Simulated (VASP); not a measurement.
Calculation: PBE GGA, VASP's PBE PAW potentials (set 64) (plane waves; VASP).

The input files of a VASP run:

File POSCAR:
```
ScAl3
1
    4.1777420000     0.0000000000     0.0000000000
    0.0000000000     4.1777420000     0.0000000000
    0.0000000000     0.0000000000     4.1777420000
Sc Al
1 3
Direct
  0.0000000000   0.0000000000   0.0000000000
  0.5000000000   0.0000000000   0.5000000000
  0.0000000000   0.5000000000   0.5000000000
  0.5000000000   0.5000000000   0.0000000000
```

### KPOINTS
```
Regular mesh
0
Gamma
 6 6 6
```

INCAR:
```
! general
SYSTEM  = ScAl3
PREC    = Accurate
ENCUT   = 180   ! plane-wave cut-off (eV)
LREAL   = .False.
LASPH   = .True.   ! aspherical one-centre terms

! electronic loop
EDIFF   = 1E-6
NELM    = 100   ! most electronic steps
ALGO    = Normal   ! blocked Davidson
LMAXMIX = 4   ! l cut-off of mixed one-centre charges

! smearing
ISMEAR  = 1   ! Methfessel-Paxton
SIGMA   = 0.1   ! width (eV)

! functional
GGA     = PE

! ions
ISIF    = 2

! output
LWAVE   = .False.
LCHARG  = .False.
```

POTCAR, in this order: Sc_sv Al (PBE.64 set). Program: vasp_std.

At this cut-off the stress carries a Pulay error, which pulls relaxed volumes low.

What does the run give for the energy per atom (σ→0), pressure, band gap (on the k-mesh)?

```yaml
energy per atom (σ→0): -4.768 eV/atom
band gap (on the k-mesh): none (metal, semimetal or under 0.01 eV)
pressure: -127.6 kbar
```

OSZICAR:
```
...
DAV:   7    -0.190937856299E+02    0.44307E-01   -0.11128E-01   572   0.211E+00    0.192E+00
DAV:   8    -0.190733206648E+02    0.20465E-01   -0.40546E-02   716   0.151E+00    0.251E-01
DAV:   9    -0.190728827548E+02    0.43791E-03   -0.32006E-03   710   0.554E-01    0.112E-01
DAV:  10    -0.190728298682E+02    0.52887E-04   -0.15477E-04   786   0.997E-02    0.735E-02
DAV:  11    -0.190728227193E+02    0.71489E-05   -0.11279E-05   662   0.312E-02    0.182E-02
DAV:  12    -0.190728192878E+02    0.34314E-05   -0.20047E-05   844   0.421E-02    0.158E-03
DAV:  13    -0.190728192363E+02    0.51554E-07   -0.26006E-07   370   0.426E-03
   1 F= -.19072819E+02 E0= -.19070955E+02  d E =-.559145E-02
```

The structure is a computed database's ScAl3 entry with its cell stretched, which adds to the negative pressure beside the Pulay error; how it stands against other phases isn't given here. The cell was not relaxed at this level. The run is one of a series of settings (ENCUT = 180 against the base run), some of them coarse on purpose.
